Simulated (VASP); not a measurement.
TeWSe, 3 atoms in the cell. The cell holds a slab with vacuum, 3 atoms: a = 3.396 Å, b = 3.396 Å, c = 32.000 Å, α = 90.00°, β = 90.00°, γ = 120.00°. The cell was built by a generator and needn't be a form met in nature.

```yaml
Program: VASP 6.6.1
Task: single point
Functional: PBE
Dispersion: D3(BJ)
Potentials_or_basis: VASP PAW PBE potentials, release 64 (W_sv, Se, Te)
Cutoff: 520 eV
k_mesh: 9 × 9 × 1
Occupations: gaussian, width 0.02 eV
Spin: no spin polarisation
Dipole_correction: yes
Further_INCAR_settings: ALGO = Normal; EDIFF = 1e-07; NBANDS = 20
```

Potentials or basis: VASP PAW PBE potentials, release 64 (W_sv, Se, Te).

The run is started by

```console
$ cat potpaw_PBE.64/W_sv/POTCAR potpaw_PBE.64/Se/POTCAR potpaw_PBE.64/Te/POTCAR > POTCAR
$ mpirun -np 1 vasp_std > vasp.out
```

Hardware: 1 thread of Intel(R) Xeon(R) Platinum 8488C (Sapphire Rapids), on a shared host.

Problem. Estimate the wall time of this run.

Solution. Run time: 3.1 min on 1 thread of Intel(R) Xeon(R) Platinum 8488C (Sapphire Rapids) (shared host), peak memory 0.49 GiB. Counts: scf iterations 26, k points 12.
